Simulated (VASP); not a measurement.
Here is the system:

```
CELL_PARAMETERS angstrom
      4.10155     0.00000     0.00000
     -2.05078     3.55205     0.00000
      0.00000     0.00000    17.33512
ATOMIC_POSITIONS crystal
  Mg 0.00000 0.00000 0.50000
  I  0.33333 0.66667 0.59620
  I  0.66667 0.33333 0.40381
```

Method: LDA (Ceperley-Alder, Perdew-Zunger), VASP's LDA PAW potentials (set 64) (plane waves; VASP). Run with 150 eV cut-off, 2×2×1 Γ-centred mesh, Gaussian smearing of 0.50 eV, potentials Mg I.

The cell holds a wide vacuum, so values per volume refer to the whole cell.

Problem. The ions are relaxed. What does this cell relax into?

Solution. 
```
CELL_PARAMETERS angstrom
      4.10155     0.00000     0.00000
     -2.05078     3.55205     0.00000
      0.00000     0.00000    17.33512
ATOMIC_POSITIONS crystal
  Mg 0.00000 0.00000 0.50000
  I  0.33333 0.66667 0.59158
  I  0.66667 0.33333 0.40842
```

Problem. How much energy does the relaxation gain?

Solution. The energy (σ→0) changes by -9.1 meV/atom, in 4 ionic steps.

The cell is a sheet with vacuum, built from a generated structure. Its lattice vectors were held fixed. The cut-off and k-mesh are coarse, so the relaxed positions and the energy gain are rough.
